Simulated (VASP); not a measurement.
Computed with PBEsol GGA, VASP's PBE PAW potentials (set 64) (plane waves; VASP 6.6.1).

VASP input:

INCAR:
```
NELM  =  100
ISMEAR  =  1
LASPH  =  T   # aspherical one-centre terms
GGA  =  PS
LORBIT  =  10
LCHARG  =  F
IBRION  =  6
ISIF  =  3   # ions, shape and volume
LMAXMIX  =  4
MAGMOM  =  2.4 2.4 -0.1 -0.1
EDIFF  =  1E-7   # SCF stop (eV)
ISPIN  =  2   # spin-polarised
LREAL  =  F
NFREE  =  2
PREC  =  Accurate
LWAVE  =  F
ALGO  =  Normal   # blocked Davidson
SYSTEM  =  MnAs
SIGMA  =  0.1   # width (eV)
NSW  =  1   # most ionic steps
POTIM  =  0.015   # step
ENCUT  =  530   # plane-wave cut-off (eV)
```

**POSCAR**
```
MnAs
1.0
  1.7858695866  -3.0932164180   0.0000000000
  1.7858695866   3.0932164180   0.0000000000
  0.0000000000   0.0000000000   5.3042847323
Mn As
2 2
Cart
  0.0000000000   0.0000000000   2.6521423662
  0.0000000000   0.0000000000   0.0000000000
  1.7858695866   1.0310742015   1.3260711831
  1.7858695866  -1.0310742015   3.9782135492
```

KPOINTS:
```
Automatic mesh
0
Gamma
9 9 5
0 0 0
```

POTCAR, in this order: Mn_pv As (PBE.64 set). Program: vasp_std.

The run wrote:

### OSZICAR
```
       N       E                     dE             d eps       ncg     rms          rms(c)
DAV:   1     0.354482494225E+03    0.35448E+03   -0.20063E+04  3560   0.167E+03
DAV:   2    -0.121650229532E+02   -0.36665E+03   -0.35588E+03  3480   0.466E+02
DAV:   3    -0.330561514480E+02   -0.20891E+02   -0.20293E+02  4416   0.116E+02
DAV:   4    -0.334941332969E+02   -0.43798E+00   -0.43723E+00  3616   0.160E+01
DAV:   5    -0.335002208963E+02   -0.60876E-02   -0.60870E-02  4184   0.218E+00    0.199E+01
DAV:   6    -0.343832819877E+02   -0.88306E+00   -0.49408E+01  3888   0.721E+01    0.200E+01
DAV:   7    -0.305028704519E+02    0.38804E+01   -0.19234E+01  3640   0.492E+01    0.549E+00
DAV:   8    -0.305490438697E+02   -0.46173E-01   -0.11906E+00  3568   0.614E+00    0.289E+00
DAV:   9    -0.305277946116E+02    0.21249E-01   -0.14738E-01  3808   0.363E+00    0.840E-01
DAV:  10    -0.305279614770E+02   -0.16687E-03   -0.12780E-02  3640   0.750E-01    0.450E-01
DAV:  11    -0.305277018362E+02    0.25964E-03   -0.21590E-03  3896   0.429E-01    0.136E-01
DAV:  12    -0.305276801550E+02    0.21681E-04   -0.37070E-04  4040   0.164E-01    0.378E-02
DAV:  13    -0.305276732473E+02    0.69077E-05   -0.33851E-05  3608   0.373E-02    0.242E-02
DAV:  14    -0.305276747630E+02   -0.15157E-05   -0.11462E-05  3872   0.318E-02    0.669E-03
DAV:  15    -0.305276739152E+02    0.84779E-06   -0.74078E-07  3632   0.656E-03    0.301E-03
DAV:  16    -0.305276735003E+02    0.41496E-06   -0.23576E-07  2560   0.321E-03    0.917E-04
DAV:  17    -0.305276734754E+02    0.24887E-07   -0.29932E-08  1776   0.104E-03
   1 F= -.30527673E+02 E0= -.30528404E+02  d E =0.219289E-02  mag=     4.7690
 Found     4 degrees of freedom:
 Adding 6 more for cell shape distortion
```

File OUTCAR:
```
------------------------ aborting loop because EDIFF is reached ----------------------------------------
  FORCE on cell =-STRESS in cart. coord.  units (eV):
  Direction    XX          YY          ZZ          XY          YZ          ZX
  --------------------------------------------------------------------------------------
  Total        0.2941006      0.2941005      0.3074541      0.0000000      0.0000000     -0.0000000
  in kB        8.0406216      8.0406193      8.4057018      0.0000000      0.0000000     -0.0000000
  external PRESSURE =       8.1623143 kB  Pullay stress =       0.0000000 kB
  volume of cell :       58.60
      direct lattice vectors                 reciprocal lattice vectors
     1.785869587 -3.093216418  0.000000000     0.279975651 -0.161644041  0.000000000
     1.785869587  3.093216418  0.000000000     0.279975651  0.161644041  0.000000000
     0.000000000  0.000000000  5.304284732     0.000000000  0.000000000  0.188526833
 POSITION                                       TOTAL-FORCE (eV/Angst)
 -----------------------------------------------------------------------------------
      0.00000      0.00000      2.65214         0.000000     -0.000000      0.000000
      0.00000      0.00000      0.00000        -0.000000     -0.000000      0.000000
      1.78587      1.03107      1.32607         0.000000      0.000000     -0.000000
      1.78587     -1.03107      3.97821        -0.000000     -0.000000     -0.000000
 -----------------------------------------------------------------------------------
    total drift:                                0.000000      0.000000      0.000000
  FREE ENERGIE OF THE ION-ELECTRON SYSTEM (eV)
  ---------------------------------------------------
  free  energy   TOTEN  =       -30.5276734754 eV

  energy  without entropy=      -30.5298663679  energy(sigma->0) =      -30.52840444
```
(Selected blocks of OUTCAR.)

File stdout:
```
...
 entering main loop
       N       E                     dE             d eps       ncg     rms          rms(c)
DAV:   1     0.354482494225E+03    0.35448E+03   -0.20063E+04  3560   0.167E+03
DAV:   2    -0.121650229532E+02   -0.36665E+03   -0.35588E+03  3480   0.466E+02
DAV:   3    -0.330561514480E+02   -0.20891E+02   -0.20293E+02  4416   0.116E+02
DAV:   4    -0.334941332969E+02   -0.43798E+00   -0.43723E+00  3616   0.160E+01
DAV:   5    -0.335002208963E+02   -0.60876E-02   -0.60870E-02  4184   0.218E+00    0.199E+01
DAV:   6    -0.343832819877E+02   -0.88306E+00   -0.49408E+01  3888   0.721E+01    0.200E+01
DAV:   7    -0.305028704519E+02    0.38804E+01   -0.19234E+01  3640   0.492E+01    0.549E+00
DAV:   8    -0.305490438697E+02   -0.46173E-01   -0.11906E+00  3568   0.614E+00    0.289E+00
DAV:   9    -0.305277946116E+02    0.21249E-01   -0.14738E-01  3808   0.363E+00    0.840E-01
DAV:  10    -0.305279614770E+02   -0.16687E-03   -0.12780E-02  3640   0.750E-01    0.450E-01
DAV:  11    -0.305277018362E+02    0.25964E-03   -0.21590E-03  3896   0.429E-01    0.136E-01
DAV:  12    -0.305276801550E+02    0.21681E-04   -0.37070E-04  4040   0.164E-01    0.378E-02
DAV:  13    -0.305276732473E+02    0.69077E-05   -0.33851E-05  3608   0.373E-02    0.242E-02
DAV:  14    -0.305276747630E+02   -0.15157E-05   -0.11462E-05  3872   0.318E-02    0.669E-03
DAV:  15    -0.305276739152E+02    0.84779E-06   -0.74078E-07  3632   0.656E-03    0.301E-03
DAV:  16    -0.305276735003E+02    0.41496E-06   -0.23576E-07  2560   0.321E-03    0.917E-04
DAV:  17    -0.305276734754E+02    0.24887E-07   -0.29932E-08  1776   0.104E-03
   1 F= -.30527673E+02 E0= -.30528404E+02  d E =0.219289E-02  mag=     4.7690
 Found     4 degrees of freedom:
 Adding 6 more for cell shape distortion
 Finite differences POTIM= 0.01500 DOF=  10

 -----------------------------------------------------------------------------
|                     _     ____    _    _    _____     _                     |
|                    | |   |  _ \  | |  | |  / ____|   | |                    |
|                    | |   | |_) | | |  | | | |  __    | |                    |
|                    |_|   |  _ <  | |  | | | | |_ |   |_|                    |
|                     _    | |_) | | |__| | | |__| |    _                     |
|                    (_)   |____/   \____/   \_____|   (_)                    |
|                                                                             |
|                                                                             |
|     internal error in GENERATE_KPOINTS_TRANS: number of G-vector            |
|     changed in star 1631 1630                                               |
|                                                                             |
|     If you are not a developer, you should not encounter this problem.      |
|     Please submit a bug report.                                             |
|                                                                             |
 -----------------------------------------------------------------------------
```

VASP stops with an error: internal error in GENERATE_KPOINTS_TRANS: number of G-vector changed in star 1631 1630 If you are not a developer, you should not encounter this problem. Please submit a bug report.

The compound is MnAs in the NiAs type structure. It was relaxed first, which changed the volume by -14 %. This is a ferromagnetic state of low moment (4.77 μB per cell with two Mn); real ferromagnetic MnAs has a clearly larger moment and volume. The pressure of 8 kB left in this run shows that the cell isn't fully relaxed at these settings.
